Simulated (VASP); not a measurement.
All values below come from LDA (Ceperley-Alder, Perdew-Zunger), VASP's LDA PAW potentials (set 64) (plane waves; VASP).

Input for VASP

### KPOINTS
```
Automatic mesh
0
Gamma
8 8 8
0 0 0
```

File POSCAR:
```
InP
4.1208420
  0.0000000000   0.7071068158   0.7071068158
  0.7071068158   0.0000000000   0.7071068158
  0.7071068158   0.7071068158   0.0000000000
In P
1 1
Cart
  0.0000000000   0.0000000000   0.0000000000
  0.3535534079   0.3535534079   0.3535534079
```

**INCAR**
```
SYSTEM = InP
PREC = Accurate
ENCUT = 400
EDIFF = 1E-8
NELM = 100
ALGO = Normal
LREAL = .FALSE.
LASPH = .TRUE.
ISMEAR = 0
SIGMA = 0.01
LMAXMIX = 4
LWAVE = .FALSE.
LCHARG = .FALSE.
LEPSILON = .TRUE.
```

POTCAR, in this order: In_d P (LDA.64 set). Program: vasp_std.

The run wrote:

OUTCAR:
```
 ion  position               nearest neighbor table
   1  0.000  0.000  0.000-   2 2.52   2 2.52   2 2.52   2 2.52
   2  0.250  0.250  0.250-   1 2.52   1 2.52   1 2.52   1 2.52
  LATTYP: Found a face centered cubic cell.
 ALAT       =     5.8277509302
 Subroutine PRICEL returns:
 Original cell was already a primitive cell.
 Subroutine GETGRP returns: Found 24 space group operations
The static configuration has the point symmetry T_d .
The dynamic configuration has the point symmetry T_d .
 Subroutine INISYM returns: Found 24 space group operations
 Subroutine IBZKPT returns following result:
 Found     29 irreducible k-points:

 Following reciprocal coordinates:
            Coordinates               Weight
  0.000000  0.000000  0.000000      1.000000
  0.125000  0.000000  0.000000      8.000000
  0.250000  0.000000  0.000000      8.000000
  0.375000  0.000000  0.000000      8.000000
  0.500000  0.000000  0.000000      4.000000
  0.125000  0.125000  0.000000      6.000000
  0.250000  0.125000  0.000000     24.000000
  0.375000  0.125000  0.000000     24.000000
  0.500000  0.125000  0.000000     24.000000
 -0.375000  0.125000  0.000000     24.000000
 -0.250000  0.125000  0.000000     24.000000
 -0.125000  0.125000  0.000000     12.000000
  0.250000  0.250000  0.000000      6.000000
  0.375000  0.250000  0.000000     24.000000
  0.500000  0.250000  0.000000     24.000000
 -0.375000  0.250000  0.000000     24.000000
 -0.250000  0.250000  0.000000     12.000000
  0.375000  0.375000  0.000000      6.000000
  0.500000  0.375000  0.000000     24.000000
 -0.375000  0.375000  0.000000     12.000000
  0.500000  0.500000  0.000000      3.000000
  0.375000  0.250000  0.125000     24.000000
  0.500000  0.250000  0.125000     48.000000
 -0.375000  0.250000  0.125000     24.000000
...
```

File OUTCAR:
```


 HEAD OF MICROSCOPIC STATIC DIELECTRIC TENSOR (INDEPENDENT PARTICLE, excluding Hartree and local field effects)
 ------------------------------------------------------
          18.371055    -0.000000     0.000000
          -0.000000    18.371055     0.000000
           0.000000     0.000000    18.371055
 ------------------------------------------------------

 MACROSCOPIC STATIC DIELECTRIC TENSOR (including local field effects in DFT)
 ------------------------------------------------------
          17.728507     0.000000     0.000000
           0.000000    17.728507     0.000000
           0.000000    -0.000000    17.728507
 ------------------------------------------------------

 PIEZOELECTRIC TENSOR (including local field effects)  for field in x, y, z        (e  Angst)
          XX          YY          ZZ          XY          YZ          ZX
  --------------------------------------------------------------------------------
  x    -0.00000     0.00000    -0.00000     0.00000    -2.68591     0.00000
  y    -0.00000     0.00000    -0.00000     0.00000     0.00000    -2.68591
  z     0.00000     0.00000    -0.00000    -2.68591     0.00000     0.00000

 PIEZOELECTRIC TENSOR (including local field effects)  for field in x, y, z        (C/m^2)
          XX          YY          ZZ          XY          YZ          ZX
  --------------------------------------------------------------------------------
  x    -0.00000     0.00000    -0.00000     0.00000    -0.86968     0.00000
  y    -0.00000     0.00000    -0.00000     0.00000     0.00000    -0.86968
  z     0.00000     0.00000    -0.00000    -0.86968     0.00000     0.00000

 BORN EFFECTIVE CHARGES (including local field effects) (in |e|, cummulative output)
 ---------------------------------------------------------------------------------
 ion    1
    1     2.59046    -0.00000     0.00000
    2     0.00000     2.59046    -0.00000
    3    -0.00000     0.00000     2.59046
 ion    2
    1    -2.59046     0.00000     0.00000
    2    -0.00000    -2.59046     0.00000
    3     0.00000    -0.00000    -2.59046
```
(Selected blocks of OUTCAR.)

OUTCAR:
```
 val. band max:        5.2000676724   @ k =   0.0000   0.0000   0.0000

 cond. band min:       5.8028665113   @ k =   0.0000   0.0000   0.0000


 Fermi energy:         5.2445389100

 k-point     1 :       0.0000    0.0000    0.0000
  band No.  band energies     occupation
      1      -9.0245      2.00000
      2      -9.0245      2.00000
      3      -9.0245      2.00000
      4      -8.8608      2.00000
      5      -8.8608      2.00000
      6      -6.4643      2.00000
      7       5.2001      2.00000
      8       5.2001      2.00000
      9       5.2001      2.00000
     10       5.8029      0.00000
     11       9.1620      0.00000
     12       9.1620      0.00000
     13       9.1620      0.00000

 k-point     2 :       0.1250    0.0000    0.0000
  band No.  band energies     occupation
      1      -9.0450      2.00000
      2      -9.0165      2.00000
      3      -9.0165      2.00000
      4      -8.8608      2.00000
      5      -8.8608      2.00000
      6      -6.2795      2.00000
      7       3.5995      2.00000
      8       5.0029      2.00000
      9       5.0029      2.00000
     10       6.7661      0.00000
     11       9.3211      0.00000
     12       9.4499      0.00000
     13       9.4499      0.00000

 k-point     3 :       0.2500    0.0000    0.0000
  band No.  band energies     occupation
      1      -9.0914      2.00000
      2      -8.9995      2.00000
      3      -8.9995      2.00000
      4      -8.8581      2.00000
      5      -8.8581      2.00000
      6      -5.7615      2.00000
      7       1.6528      2.00000
      8       4.6140      2.00000
      9       4.6140      2.00000
     10       6.8733      0.00000
     11       9.8860      0.00000
     12       9.8860      0.00000
     13      10.4140      0.00000

 k-point     4 :       0.3750    0.0000    0.0000
  band No.  band energies     occupation
      1      -9.1347      2.00000
      2      -8.9867      2.00000
      3      -8.9867      2.00000
...
```

The dielectric constant is not converged on this Γ-centred 8×8×8 mesh and comes out far too large: the small gap at Γ gets too much weight. The piezoelectric tensor may suffer from the same mesh error. Unless said otherwise, spin-orbit coupling is left out, though it shifts the bands of the heavy elements here.

The compound is InP in the zinc blende structure. It was relaxed first.
